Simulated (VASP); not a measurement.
**GdN: structure and properties in VASP**

What structure does GdN take at this level, and what are its properties? The steps: magnetic order: ferromagnetic, magnetic order: antiferromagnetic, q = (0, 0, 1/2), magnetic order: antiferromagnetic, q = (1/2, 1/2, 0), the orders side by side, relaxing cell and atoms (PBEsol + D3(BJ) + U), second relaxation, single point with fields (PBEsol + D3(BJ) + U), band structure (PBEsol + D3(BJ) + U), total and projected DOS (PBEsol + D3(BJ) + U), zone-centre phonons (PBEsol + D3(BJ) + U) and field gradients at the nuclei (PBEsol + D3(BJ) + U). The start is a cell from a database of measured crystal structures.

Calculated with VASP 6.6.1; PBEsol with D3(BJ), DFT+U (Gd f 7 eV), spin-polarised from a ferromagnetic start (one magnetic atom a cell); plane waves and PAW (Gd, N), in the first sound run; inputs show where later runs differ.

The database entry behind the starting cell differs from later determinations by our own check (about 0.3 % long), so it need not match the best structure at ambient conditions.

**1. Set-up**

Symmetry: Fm-3m, No. 225, cubic system. Conventional cell: a = 4.999 Å, b = 4.999 Å, c = 4.999 Å, α = 90.00°, β = 90.00°, γ = 90.00°. Gd has 6 N at 2.50 Å nearest. N has 6 Gd at 2.50 Å nearest. Farther neighbours and most contacts between anions are not listed.

Coordinates:

```xyz
2
Lattice="0.0000 2.4995 2.4995 2.4995 0.0000 2.4995 2.4995 2.4995 0.0000" Properties=species:S:1:pos:R:3 pbc="T T T"
Gd    0.0000    0.0000    0.0000
N     2.4995    2.4995    2.4995
```

**2. Magnetic order: ferromagnetic**

The properties of a magnet depend on its order, so a few collinear patterns are compared first on the cell as listed, beginning with all moments parallel. PBEsol restores the gradient expansion of exchange and is tuned for the cells of solids. A dispersion term adds the long-range attraction that semilocal functionals lack. D3 with Becke-Johnson damping keeps a finite attraction at short range. A Hubbard U penalises fractional filling of the localised shell, which semilocal functionals favour.

File INCAR:

```
SYSTEM = GdN
PREC = Accurate
ENCUT = 520
EDIFF = 1E-06
NELM = 150
ISMEAR = 0
SIGMA = 0.05
LREAL = .FALSE.
ALGO = Normal
GGA = PS
IVDW = 12
NBANDS = 23
ISPIN = 2
MAGMOM = 7 0
LDAU = .TRUE.
LDAUTYPE = 2
LDAUL = 3 -1
LDAUU = 7 0
LDAUJ = 0 0
LDAUPRINT = 1
LASPH = .TRUE.
LMAXMIX = 6
AMIX = 0.2
BMIX = 1E-04
AMIX_MAG = 0.8
BMIX_MAG = 1E-04
LORBIT = 11
LWAVE = .FALSE.
LCHARG = .FALSE.
KPAR = 4
ISIF = 2
```

File POSCAR:

```
GdN
1.0
    0.0000000000      2.4995000000      2.4995000000
    2.4995000000      0.0000000000      2.4995000000
    2.4995000000      2.4995000000      0.0000000000
Gd N
1 1
Direct
    0.0000000000      0.0000000000      0.0000000000
    0.5000000000      0.5000000000      0.5000000000
```

File KPOINTS:

```
Automatic mesh
0
Gamma
8 8 8
0 0 0
```

PAW data sets: Gd and N (PBE family, release 64).

Started as:

```sh
$ mpirun -np 4 vasp_std
```

Log:

```text
[banner, memory and clock lines left out]
running    4 mpi-ranks, on    1 nodes
 distrk:  each k-point on    1 cores,    4 groups
 distr:  one band on    1 cores,    1 groups

 POSCAR found type information on POSCAR GdN
 POSCAR found :  2 types and       2 ions
|                                                                             |
|               ----> ADVICE to this user running VASP <----                  |
|                                                                             |
|     You enforced a specific xc type in the INCAR file but a different       |
|     [... a line on the potential file left out ...]
|     I HOPE YOU KNOW WHAT YOU ARE DOING!                                     |
|                                                                             |

 LDA part: xc-table for (Slater+PW92), standard interpolation
 POSCAR, INCAR and KPOINTS ok, starting setup
 FFT: planning ... GRIDC
 FFT: planning ... GRID_SOFT
 FFT: planning ... GRID
 WAVECAR not read
 entering main loop
       N       E                     dE             d eps       ncg     rms          rms(c)
DAV:   1     0.134301213532E+03    0.13430E+03   -0.81092E+03  3813   0.528E+03
DAV:   2    -0.251205571294E+01   -0.13681E+03   -0.11658E+03  3769   0.471E+02
DAV:   3    -0.179334639543E+02   -0.15421E+02   -0.15119E+02  3828   0.105E+02
DAV:   4    -0.199026251918E+02   -0.19692E+01   -0.19573E+01  5074   0.258E+01
DAV:   5    -0.199727764875E+02   -0.70151E-01   -0.70117E-01  3944   0.595E+00    0.420E+01
DAV:   6    -0.230802982930E+02   -0.31075E+01   -0.95187E+00  4154   0.999E+01    0.444E+01
DAV:   7    -0.235432073605E+02   -0.46291E+00   -0.15076E+00  4213   0.185E+01    0.432E+01
DAV:   8    -0.235637321294E+02   -0.20525E-01   -0.11413E-01  4355   0.310E+00    0.366E+01
DAV:   9    -0.235985900846E+02   -0.34858E-01   -0.81799E-02  3443   0.369E+00    0.179E+01
DAV:  10    -0.235826263313E+02    0.15964E-01   -0.59193E-02  4611   0.558E+00    0.782E+00
DAV:  11    -0.235831197180E+02   -0.49339E-03   -0.71794E-03  4542   0.136E+00    0.304E+00
DAV:  12    -0.235831731361E+02   -0.53418E-04   -0.60527E-04  3652   0.143E-01    0.274E+00
DAV:  13    -0.235829354468E+02    0.23769E-03   -0.50355E-04  4205   0.338E-01    0.943E-01
DAV:  14    -0.235828799217E+02    0.55525E-04   -0.15636E-04  4246   0.210E-01    0.557E-01
DAV:  15    -0.235828759230E+02    0.39986E-05   -0.35371E-05  4569   0.128E-01    0.844E-02
DAV:  16    -0.235828745900E+02    0.13331E-05   -0.64931E-06  4007   0.215E-02    0.514E-02
DAV:  17    -0.235828741550E+02    0.43500E-06   -0.18980E-06  3289   0.105E-02
   1 F= -.24350237E+02 E0= -.24350099E+02  d E =-.275104E-03  mag=     7.0000
```

Wall time 31 s (4 MPI ranks of Intel Xeon Platinum 8559C (Emerald Rapids), shared host); peak memory 0.79 GiB.

Lines that name or quote the potential files are left out of all logs, and their timing lines are given in words.

From OUTCAR (step 2):

```text
ion  position               nearest neighbor table
   1  0.000  0.000  0.000-   2 2.50   2 2.50   2 2.50   2 2.50   2 2.50   2 2.50
   2  0.500  0.500  0.500-   1 2.50   1 2.50   1 2.50   1 2.50   1 2.50   1 2.50

  LATTYP: Found a face centered cubic cell.
 ALAT       =     4.9990000000

 Subroutine GETGRP returns: Found 48 space group operations
 (whereof 48 operations were pure point group operations)

The static configuration has the point symmetry O_h .

 Found     29 irreducible k-points:

   k-points           NKPTS =     29   k-points in BZ     NKDIM =     29   number of bands    NBANDS=     23

   dimension x,y,z NGX =    28 NGY =   28 NGZ =   28
   dimension x,y,z NGXF=    56 NGYF=   56 NGZF=   56

   ENCUT  =  520.0 eV  38.22 Ry    6.18 a.u.   6.57  6.57  6.57*2*pi/ulx,y,z

   NELECT =      23.0000    total number of electrons

 k-points in reciprocal lattice and weights: Automatic mesh
   0.00000000  0.00000000  0.00000000       0.002
   0.12500000  0.00000000  0.00000000       0.016
   0.25000000  0.00000000  0.00000000       0.016
   0.37500000  0.00000000  0.00000000       0.016
   0.50000000  0.00000000  0.00000000       0.008
   0.12500000  0.12500000  0.00000000       0.012
   0.25000000  0.12500000  0.00000000       0.047
   0.37500000  0.12500000  0.00000000       0.047
   0.50000000  0.12500000  0.00000000       0.047
[...]
-0.37500000  0.50000000  0.12500000       0.023
  -0.25000000  0.50000000  0.25000000       0.012

atom =   1  type =  1  l = 3

 onsite density matrix

spin component  1

  0.9921 -0.0000  0.0011 -0.0000 -0.0000  0.0000 -0.0000
 -0.0000  0.9893 -0.0000  0.0000 -0.0000  0.0000  0.0000
  0.0011 -0.0000  0.9915  0.0000  0.0000  0.0000  0.0000
 -0.0000  0.0000  0.0000  0.9930 -0.0000 -0.0000 -0.0000
 -0.0000 -0.0000  0.0000 -0.0000  0.9915 -0.0000 -0.0011
  0.0000  0.0000  0.0000 -0.0000 -0.0000  0.9906 -0.0000
 -0.0000  0.0000  0.0000 -0.0000 -0.0011 -0.0000  0.9921

spin component  2

  0.0068  0.0000  0.0029 -0.0000  0.0000  0.0000 -0.0000
  0.0000  0.0004  0.0000 -0.0000 -0.0000  0.0000  0.0000
  0.0029  0.0000  0.0053  0.0000  0.0000  0.0000  0.0000
 -0.0000 -0.0000  0.0000  0.0091 -0.0000  0.0000 -0.0000
  0.0000 -0.0000  0.0000 -0.0000  0.0053 -0.0000 -0.0029
  0.0000  0.0000  0.0000  0.0000 -0.0000  0.0030  0.0000
 -0.0000  0.0000  0.0000 -0.0000 -0.0029  0.0000  0.0068

 occupancies and eigenvectors

  o =  0.0004  v =  0.0000  0.0000  0.0000  0.0000  0.0000  0.0000  0.0000  0.0000 -1.0000 -0.0000 -0.0000 -0.0000  0.0000 -0.0000      0.0000  0.0000  0.0000  0.0000  0.0000  0.0000  0.0000  0.0000  0.0000  0.0000  0.0000  0.0000  0.0000  0.0000
  o =  0.0030  v =  0.0000  0.0000  0.0000  0.0000  0.0000  0.0000  0.0000 -0.0001  0.0000  0.0001 -0.0000  0.0002  1.0000  0.0002      0.0000  0.0000  0.0000  0.0000  0.0000  0.0000  0.0000  0.0000  0.0000  0.0000  0.0000  0.0000  0.0000  0.0000
  o =  0.0030  v =  0.0000  0.0000  0.0000  0.0000  0.0000  0.0000  0.0000 -0.1527  0.0000  0.1972 -0.0000 -0.7656  0.0002 -0.5930      0.0000  0.0000  0.0000  0.0000  0.0000  0.0000  0.0000  0.0000  0.0000  0.0000  0.0000  0.0000  0.0000  0.0000
  o =  0.0030  v =  0.0000  0.0000  0.0000  0.0000  0.0000  0.0000  0.0000 -0.5930 -0.0000  0.7656 -0.0000  0.1972 -0.0003  0.1527      0.0000  0.0000  0.0000  0.0000  0.0000  0.0000  0.0000  0.0000  0.0000  0.0000  0.0000  0.0000  0.0000  0.0000
  o =  0.0091  v =  0.0000  0.0000  0.0000  0.0000  0.0000  0.0000  0.0000 -0.0010 -0.0000 -0.0007  0.0007  0.6124 -0.0000 -0.7906      0.0000  0.0000  0.0000  0.0000  0.0000  0.0000  0.0000  0.0000  0.0000  0.0000  0.0000  0.0000  0.0000  0.0000
  o =  0.0091  v =  0.0000  0.0000  0.0000  0.0000  0.0000  0.0000  0.0000 -0.7906 -0.0000 -0.6124 -0.0023 -0.0007 -0.0000  0.0010      0.0000  0.0000  0.0000  0.0000  0.0000  0.0000  0.0000  0.0000  0.0000  0.0000  0.0000  0.0000  0.0000  0.0000
  o =  0.0091  v =  0.0000  0.0000  0.0000  0.0000  0.0000  0.0000  0.0000 -0.0018 -0.0000 -0.0014  1.0000 -0.0004  0.0000  0.0006      0.0000  0.0000  0.0000  0.0000  0.0000  0.0000  0.0000  0.0000  0.0000  0.0000  0.0000  0.0000  0.0000  0.0000
  o =  0.9893  v =  0.0000 -1.0000 -0.0000  0.0000  0.0000 -0.0000  0.0000  0.0000  0.0000  0.0000  0.0000  0.0000  0.0000  0.0000      0.0000  0.0000  0.0000  0.0000  0.0000  0.0000  0.0000  0.0000  0.0000  0.0000  0.0000  0.0000  0.0000  0.0000
  o =  0.9906  v = -0.0018  0.0000  0.0023 -0.0000  0.7905 -0.0117  0.6123  0.0000  0.0000  0.0000  0.0000  0.0000  0.0000  0.0000      0.0000  0.0000  0.0000  0.0000  0.0000  0.0000  0.0000  0.0000  0.0000  0.0000  0.0000  0.0000  0.0000  0.0000
  o =  0.9906  v = -0.6124 -0.0000  0.7906 -0.0000 -0.0023 -0.0005 -0.0018  0.0000  0.0000  0.0000  0.0000  0.0000  0.0000  0.0000      0.0000  0.0000  0.0000  0.0000  0.0000  0.0000  0.0000  0.0000  0.0000  0.0000  0.0000  0.0000  0.0000  0.0000
  o =  0.9906  v = -0.0003 -0.0000  0.0004  0.0000  0.0092  0.9999  0.0072  0.0000  0.0000  0.0000  0.0000  0.0000  0.0000  0.0000      0.0000  0.0000  0.0000  0.0000  0.0000  0.0000  0.0000  0.0000  0.0000  0.0000  0.0000  0.0000  0.0000  0.0000
  o =  0.9930  v =  0.7906 -0.0000  0.6124  0.0052 -0.0021 -0.0000  0.0027  0.0000  0.0000  0.0000  0.0000  0.0000  0.0000  0.0000      0.0000  0.0000  0.0000  0.0000  0.0000  0.0000  0.0000  0.0000  0.0000  0.0000  0.0000  0.0000  0.0000  0.0000
  o =  0.9930  v = -0.0045  0.0000 -0.0035  0.5477 -0.5124 -0.0000  0.6614  0.0000  0.0000  0.0000  0.0000  0.0000  0.0000  0.0000      0.0000  0.0000  0.0000  0.0000  0.0000  0.0000  0.0000  0.0000  0.0000  0.0000  0.0000  0.0000  0.0000  0.0000
  o =  0.9930  v = -0.0020 -0.0000 -0.0015  0.8367  0.3354  0.0000 -0.4330  0.0000  0.0000  0.0000  0.0000  0.0000  0.0000  0.0000      0.0000  0.0000  0.0000  0.0000  0.0000  0.0000  0.0000  0.0000  0.0000  0.0000  0.0000  0.0000  0.0000  0.0000

 average (electrostatic) potential at core
       1 -40.3617       2 -63.3303

 E-fermi :   3.4875

 spin component 1
 k-point     1 :       0.0000    0.0000    0.0000
  band No.  band energies     occupation
    ...
      8      -3.0883      1.00000
      9      -3.0395      1.00000
     10      -2.8750      1.00000
     11      -2.8750      1.00000
     12      -2.8750      1.00000
     13       3.7705      0.00000
     14       3.7705      0.00000
     15       3.7705      0.00000
     16       6.1536      0.00000
     17       6.1536      0.00000
    ...

 k-point     2 :       0.1250    0.0000    0.0000
  band No.  band energies     occupation
    ...
     11      -2.8916      1.00000
     12      -2.8744      1.00000
     13       2.7361      1.00000
     14       3.1782      1.00000
     15       3.1782      1.00000
     16       6.3187      0.00000
     17       6.5568      0.00000
     18       6.5568      0.00000
     19       7.8227      0.00000
     20       9.0903      0.00000
    ...

 k-point     3 :       0.2500    0.0000    0.0000
  band No.  band energies     occupation
    ...
     11      -2.9273      1.00000
     12      -2.8728      1.00000
     13       1.1367      1.00000
     14       2.1907      1.00000
     15       2.1907      1.00000
     16       6.8074      0.00000
     17       7.5647      0.00000
     18       7.5647      0.00000
     19       9.4599      0.00000
     20      10.8365      0.00000
    ...

 k-point     4 :       0.3750    0.0000    0.0000
  band No.  band energies     occupation
    ...
     11      -2.9174      1.00000
     12      -2.8712      1.00000
     13      -0.1330      1.00000
     14       1.4572      1.00000
     15       1.4572      1.00000
     16       7.8363      0.00000
     17       8.8360      0.00000
     18       8.8360      0.00000
     19      10.4023      0.00000
     20      12.6212      0.00000
    ...

 k-point     5 :       0.5000    0.0000    0.0000
  band No.  band energies     occupation
    ...
     11      -2.8705      1.00000
     12      -2.8303      1.00000
     13      -0.6525      1.00000
     14       1.1918      1.00000
     15       1.1918      1.00000
     16       8.8045      0.00000
     17       9.5223      0.00000
     18       9.5223      0.00000
     19      10.0927      0.00000
     20      13.5968      0.00000
    ...

 k-point     6 :       0.1250    0.1250    0.0000
  band No.  band energies     occupation
    ...
     11      -2.8889      1.00000
     12      -2.8889      1.00000
     13       2.1664      1.00000
     14       3.4433      0.89459
     15       3.4433      0.89459
     16       5.5158      0.00000
     17       7.1361      0.00000
     18       7.1361      0.00000
     19       7.4761      0.00000
     20       8.4858      0.00000
    ...

 Edisp (eV)   -0.76736

  Total      -1.64451    -1.64451    -1.64451    -0.00000     0.00000     0.00000
  in kB     -84.36386   -84.36386   -84.36386    -0.00000     0.00000     0.00000
  external pressure =      -84.36 kB  Pullay stress =        0.00 kB

  energy-cutoff  :      520.00
  volume of cell :       31.23
      direct lattice vectors                 reciprocal lattice vectors
     0.000000000  2.499500000  2.499500000    -0.200040008  0.200040008  0.200040008
     2.499500000  0.000000000  2.499500000     0.200040008 -0.200040008  0.200040008
     2.499500000  2.499500000  0.000000000     0.200040008  0.200040008 -0.200040008

 POSITION                                       TOTAL-FORCE (eV/Angst)
 -----------------------------------------------------------------------------------
      0.00000      0.00000      0.00000        -0.000000     -0.000000     -0.000000
      2.49950      2.49950      2.49950         0.000000      0.000000      0.000000
 -----------------------------------------------------------------------------------
    total drift:                                0.000000      0.000000      0.000000

  FREE ENERGIE OF THE ION-ELECTRON SYSTEM (eV)
  ---------------------------------------------------
  free  energy   TOTEN  =       -24.3502369326 eV

  energy  without entropy=      -24.3499618284  energy(sigma->0) =      -24.35009938

 total charge
# of ion       s       p       d       f       tot
--------------------------------------------------
    1        2.033   5.648   0.542   6.970  15.193
    2        1.242   2.369   0.000   0.000   3.611
--------------------------------------------------
tot          3.275   8.017   0.542   6.970  18.803

 magnetization (x)
# of ion       s       p       d       f       tot
--------------------------------------------------
    1       -0.004  -0.076   0.068   6.898   6.886
    2       -0.009  -0.105   0.000   0.000  -0.114
--------------------------------------------------
tot         -0.014  -0.181   0.068   6.898   6.772

[... 6 further parts left out ...]
```

The k-mesh is coarse for a metal. The PAW data sets were made with PBE, which is usual practice but a small mismatch for other functionals. At this level the cell is under a tension of 8.4 GPa, so at these settings it is away from equilibrium.

Numbers from this step:

```
SCF cycles                                        : 17
electrons                                         : 23
bands                                             : 23
irreducible k-points                              : 29
symmetry operations                               : 48
free energy (TOTEN)                               : -24.35 eV
energy at zero smearing                           : -24.35 eV
Fermi energy                                      : 3.487 eV
pressure                                          : -8.436 GPa
moment of the cell, from the last line of the log : 7 μB
metallic                                          : yes
```

Spin moment in the PAW sphere by atom:

| atom | spin moment in the PAW sphere (μB) |
| --- | --- |
| Gd1 | 6.89 |
| N2 | -0.11 |

The run ends ferromagnetic with a largest moment of 6.89 μB, and the mesh shows no gap.

[end of part 1 of 10]

[Lines on the potential files, build, host, timing and source positions are cut from VASP's logs without a mark.]

[Logs are printed without paths, hosts, clocks, repeated set-up lines and the standing remarks that a program may print on its own settings, such as how far it seeks lower states.]

[Hosts, paths, dates, database ids (printed as entryN), source tags and the programs' standing remarks are cut or masked in the printed files.]

[A measured line is paired with the nearest computed mode of its activity, which favours agreement.]

[In band tables of VASP the shares of atoms and orbitals are scaled to a sum of 1 inside the atoms' spheres.]
